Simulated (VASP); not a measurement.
Consider the following.

```
CELL_PARAMETERS angstrom
      0.00000     2.62378     2.64261
      2.53263     0.00000     2.64261
      2.53263     2.62378     0.00000
ATOMIC_POSITIONS crystal
  Sr 0.00000 0.00000 0.00000
  O  0.48687 0.51313 0.51313
```

Method: PBE GGA, VASP's PBE PAW potentials (set 64) (plane waves; VASP 6.6.1). Run with 520 eV cut-off, 8×8×8 Γ-centred mesh, Gaussian smearing of 0.050 eV, potentials Sr_sv O.

Give the stress tensor in GPa (positive for a compressed cell).

```
 4.47   0.00   0.00
 0.00  -0.67   0.00
 0.00   0.00  -1.40
```
The pressure is its mean diagonal, 0.80 GPa.

The compound is SrO in the rock salt structure. The cell was not relaxed at this level, atoms are displaced from their ideal sites.
